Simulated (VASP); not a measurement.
Relaxed, unreconstructed slabs of RbBr (rock salt). These are PBE GGA, VASP's PBE PAW potentials (set 64) (plane waves; VASP) values and carry that method's errors.

Slab and bulk use different k-meshes, so the surface energy is good to a few per cent at best.

**Question.** Order the faces (110) [12 atoms], (100) [12 atoms] by surface energy, lowest first.

**Answer.** (100) [12 atoms] (0.09 J/m²), (110) [12 atoms] (0.19 J/m²)

Runs of the series that failed, ran out of time, didn't relax or are held back are left out, and each face is given by its thickest slab.

The cell is a thin slab with vacuum, built from RbBr (rock salt).
